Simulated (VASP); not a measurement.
```yaml
crystal:
  lattice:
    - [0.00000, 3.03475, 2.92835]
    - [3.00150, 0.00000, 2.92835]
    - [3.00150, 3.03475, 0.00000]
  atoms:
    - { symbol: Al, position: [0.25000, 0.25000, 0.25000] }
    - { symbol: Al, position: [0.75000, 0.75000, 0.75000] }
    - { symbol: Pt, position: [0.98493, 0.01507, 0.01507] }
```

The base run (VASP): PBE GGA, plane waves, VASP's PBE PAW potentials (set 64). Settings: 400 eV cut-off, 8×8×8 Γ-centred mesh, first-order Methfessel-Paxton smearing of 0.10 eV, potentials Al Pt.

One setting is varied; ΔE counts from the base run. The base run took about 20 core-seconds. Times come from single runs on busy shared machines, so they are rough: good to a factor of about 2.

Pressures at a finite cut-off, here 400 eV, hold a Pulay part, which wasn't tested here.

| setting | cost over the base run | electronic steps | ΔE (meV/atom) | pressure (GPa) |
|---|---|---|---|---|
| PREC = Normal | within a factor of 2 | 13 | 0.0 | -1.62 |
| PREC = Low | within a factor of 2 | 13 | -0.1 | -1.63 |
| LASPH = .FALSE. | within a factor of 2 | 13 | 0.1 | -1.63 |
| base run | reference | 13 | 0.0 | -1.62 |
| PREC = Single | within a factor of 2 | 13 | -0.1 | -1.62 |
| ADDGRID = .TRUE. | within a factor of 2 | 13 | 0.0 | -1.62 |
| LREAL = Auto | within a factor of 2 | 13 | -0.3 | -1.64 |

Left out are runs that failed, have no time on record or changed the cell.

The compound is PtAl2 in the fluorite structure. The cell was not relaxed at this level, it is distorted from the ideal structure.
